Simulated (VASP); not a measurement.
These are modified Becke-Johnson potential (mBJ), VASP's LDA PAW potentials (set 64) (plane waves; VASP) values and carry that method's errors.

Input for VASP

**POSCAR**
```
SnTe
1
    0.0000000000     3.0536791831     3.0536791831
    3.0536791831     0.0000000000     3.0536791831
    3.0536791831     3.0536791831     0.0000000000
Sn Te
1 1
Direct
  0.0000000000   0.0000000000   0.0000000000
  0.5000000000   0.5000000000   0.5000000000
```

File KPOINTS_OPT:
```
k-points along high-symmetry lines
16
Line-mode
Reciprocal
  0.000000   0.000000   0.000000 ! GAMMA
  0.500000   0.000000   0.500000 ! X

  0.500000   0.000000   0.500000 ! X
  0.625000   0.250000   0.625000 ! U

  0.375000   0.375000   0.750000 ! K
  0.000000   0.000000   0.000000 ! GAMMA

  0.000000   0.000000   0.000000 ! GAMMA
  0.500000   0.500000   0.500000 ! L

  0.500000   0.500000   0.500000 ! L
  0.500000   0.250000   0.750000 ! W

  0.500000   0.250000   0.750000 ! W
  0.500000   0.000000   0.500000 ! X
```

### INCAR
```
! general
SYSTEM   =  SnTe
PREC     =  Accurate
ENCUT    =  400
LREAL    =  .False.   ! projection in real space or not
LASPH    =  .True.   ! aspherical one-centre terms

! electronic loop
EDIFF    =  1E-6   ! SCF stop (eV)
NELM     =  200
ALGO     =  Normal
LMAXMIX  =  4   ! l cut-off of mixed one-centre charges
LMIXTAU  =  .True.

! smearing
ISMEAR   =  0
SIGMA    =  0.05   ! width (eV)

! functional
METAGGA  =  MBJ

! ions
ISIF     =  0

! output
LWAVE    =  .False.
LCHARG   =  .False.
```

File KPOINTS:
```
Automatic mesh
0
gamma
 8 8 8
```

POTCAR, in this order: Sn_d Te (LDA.64 set). Program: vasp_std. Read from the step before: WAVECAR.

The resulting files:

### OUTCAR
```
 ion  position               nearest neighbor table
   1  0.000  0.000  0.000-   2 3.05   2 3.05   2 3.05   2 3.05   2 3.05   2 3.05
   2  0.500  0.500  0.500-   1 3.05   1 3.05   1 3.05   1 3.05   1 3.05   1 3.05
  LATTYP: Found a face centered cubic cell.
 ALAT       =     6.1073583662
 Subroutine PRICEL returns:
 Original cell was already a primitive cell.
 Subroutine GETGRP returns: Found 48 space group operations
The static configuration has the point symmetry O_h .
The dynamic configuration has the point symmetry O_h .
 Subroutine INISYM returns: Found 48 space group operations
 Subroutine IBZKPT returns following result:
 Found     29 irreducible k-points:

 Following reciprocal coordinates:
            Coordinates               Weight
  0.000000  0.000000  0.000000      1.000000
  0.125000  0.000000  0.000000      8.000000
  0.250000  0.000000  0.000000      8.000000
  0.375000  0.000000  0.000000      8.000000
  0.500000  0.000000  0.000000      4.000000
  0.125000  0.125000  0.000000      6.000000
  0.250000  0.125000  0.000000     24.000000
  0.375000  0.125000  0.000000     24.000000
  0.500000  0.125000  0.000000     24.000000
 -0.375000  0.125000  0.000000     24.000000
 -0.250000  0.125000  0.000000     24.000000
 -0.125000  0.125000  0.000000     12.000000
  0.250000  0.250000  0.000000      6.000000
  0.375000  0.250000  0.000000     24.000000
  0.500000  0.250000  0.000000     24.000000
 -0.375000  0.250000  0.000000     24.000000
 -0.250000  0.250000  0.000000     12.000000
  0.375000  0.375000  0.000000      6.000000
  0.500000  0.375000  0.000000     24.000000
 -0.375000  0.375000  0.000000     12.000000
  0.500000  0.500000  0.000000      3.000000
  0.375000  0.250000  0.125000     24.000000
  0.500000  0.250000  0.125000     48.000000
 -0.375000  0.250000  0.125000     24.000000
...
```

File OSZICAR:
```
       N       E                     dE             d eps       ncg     rms          rms(c)
DAV:   1    -0.167722261566E+03   -0.16772E+03   -0.12463E+00  1218   0.153E+01    0.113E+00
DAV:   2    -0.167673863050E+03    0.48399E-01   -0.53977E-01   836   0.600E+00    0.211E+00
DAV:   3    -0.167614158055E+03    0.59705E-01   -0.24219E-02   976   0.151E+00    0.165E+00
DAV:   4    -0.167409047431E+03    0.20511E+00   -0.33968E-02   904   0.249E+00    0.609E-01
DAV:   5    -0.167323401828E+03    0.85646E-01   -0.38607E-03   844   0.450E-01    0.210E-01
DAV:   6    -0.167278740212E+03    0.44662E-01   -0.94220E-03   812   0.665E-01    0.140E-01
DAV:   7    -0.167288937941E+03   -0.10198E-01   -0.22890E-03   812   0.557E-01    0.584E-02
DAV:   8    -0.167289078392E+03   -0.14045E-03   -0.11888E-03   830   0.232E-01    0.395E-02
DAV:   9    -0.167288702456E+03    0.37594E-03   -0.70079E-04   812   0.192E-01    0.381E-02
DAV:  10    -0.167288119031E+03    0.58342E-03   -0.11206E-05   950   0.303E-02    0.291E-02
DAV:  11    -0.167288730416E+03   -0.61138E-03   -0.18611E-05   812   0.433E-02    0.225E-02
DAV:  12    -0.167289523823E+03   -0.79341E-03   -0.22515E-05   812   0.412E-02    0.214E-02
DAV:  13    -0.167287460825E+03    0.20630E-02   -0.86268E-06   824   0.256E-02    0.115E-02
DAV:  14    -0.167287628368E+03   -0.16754E-03   -0.51494E-07   472   0.919E-03    0.110E-02
DAV:  15    -0.167287466495E+03    0.16187E-03   -0.12692E-07   412   0.443E-03    0.829E-03
DAV:  16    -0.167288012386E+03   -0.54589E-03   -0.16712E-07   424   0.436E-03    0.238E-03
DAV:  17    -0.167287903520E+03    0.10887E-03   -0.19052E-07   412   0.341E-03    0.413E-04
DAV:  18    -0.167287966927E+03   -0.63406E-04   -0.32423E-08   406   0.192E-03    0.200E-04
DAV:  19    -0.167288040666E+03   -0.73740E-04   -0.11335E-08   406   0.103E-03    0.417E-04
DAV:  20    -0.167288048142E+03   -0.74752E-05   -0.33768E-09   406   0.517E-04    0.157E-04
DAV:  21    -0.167288067570E+03   -0.19428E-04   -0.76737E-10   406   0.278E-04    0.103E-04
DAV:  22    -0.167288075675E+03   -0.81056E-05   -0.42892E-10   406   0.274E-04    0.635E-05
DAV:  23    -0.167288083547E+03   -0.78711E-05   -0.16002E-10   406   0.135E-04    0.103E-05
DAV:  24    -0.167288083905E+03   -0.35895E-06   -0.70320E-11   406   0.768E-05
   1 F= -.16728808E+03 E0= -.16728785E+03  d E =-.464837E-03
       N       E                     dE             ncg
       N       E                     dE             ncg
       N       E                     dE             ncg
       N       E                     dE             ncg
```

File OUTCAR:
```
------------------------ aborting loop because EDIFF is reached ----------------------------------------
  volume of cell :       56.95
      direct lattice vectors                 reciprocal lattice vectors
     0.000000000  3.053679183  3.053679183    -0.163736912  0.163736912  0.163736912
     3.053679183  0.000000000  3.053679183     0.163736912 -0.163736912  0.163736912
     3.053679183  3.053679183  0.000000000     0.163736912  0.163736912 -0.163736912
 POSITION                                       TOTAL-FORCE (eV/Angst)
 -----------------------------------------------------------------------------------
      0.00000      0.00000      0.00000        -0.000000      0.000000      0.000000
      3.05368      3.05368      3.05368         0.000000     -0.000000     -0.000000
 -----------------------------------------------------------------------------------
    total drift:                               -0.000000      0.000000      0.000000
  FREE ENERGIE OF THE ION-ELECTRON SYSTEM (eV)
  ---------------------------------------------------
  free  energy   TOTEN  =      -167.2880839055 eV

  energy  without entropy=     -167.2876190683  energy(sigma->0) =     -167.28785149

     CMBJ =    1.0000

     CMBJA=   -0.0120

     CMBJB=    1.0230

     CMBJE=    0.5000

    CMBJ =    1.1911
```
(Selected blocks of OUTCAR.)

**OUTCAR**
```
 val. band max:        8.5476729140   @ k =   0.5000   0.0000   0.0000

 cond. band min:       8.5975481707   @ k =   0.5000   0.0000   0.0000


 Fermi energy:         8.5643388091

 k-point     1 :       0.0000    0.0000    0.0000
  band No.  band energies     occupation
      1     -14.5020      2.00000
      2     -14.5020      2.00000
      3     -14.4526      2.00000
      4     -14.4526      2.00000
      5     -14.4524      2.00000
      6      -5.2448      2.00000
      7       4.2671      2.00000
      8       5.7222      2.00000
      9       5.7222      2.00000
     10       5.7224      2.00000
     11      12.0511      0.00000
     12      12.0511      0.00000
     13      12.0546      0.00000
     14      12.8933      0.00000

 k-point     2 :       0.1250    0.0000    0.0000
  band No.  band energies     occupation
      1     -14.5028      2.00000
      2     -14.5028      2.00000
      3     -14.4523      2.00000
      4     -14.4515      2.00000
      5     -14.4513      2.00000
      6      -5.0966      2.00000
      7       3.1231      2.00000
      8       5.7475      2.00000
      9       5.7475      2.00000
     10       6.6304      2.00000
     11      11.1771      0.00000
     12      11.1803      0.00000
     13      11.3285      0.00000
     14      13.0087      0.00000

 k-point     3 :       0.2500    0.0000    0.0000
  band No.  band energies     occupation
      1     -14.5050      2.00000
      2     -14.5050      2.00000
      3     -14.4516      2.00000
      4     -14.4489      2.00000
      5     -14.4487      2.00000
      6      -4.6764      2.00000
      7       1.5026      2.00000
      8       5.8368      2.00000
      9       5.8370      2.00000
     10       7.5662      2.00000
     11       9.9155      0.00000
     12       9.9188      0.00000
     13      10.2432      0.00000
     14      13.5970      0.00000

 k-point     4 :       0.3750    0.0000    0.0000
  band No.  band energies     occupation
...
```

mBJ is a potential without an energy functional, so only the levels count. Unless said otherwise, spin-orbit coupling is left out, though it shifts the bands of the heavy elements here.

The compound is SnTe in the rock salt structure, which distorts at low temperature. This cell is one point of a volume scan, at 0.94 of the reference volume.
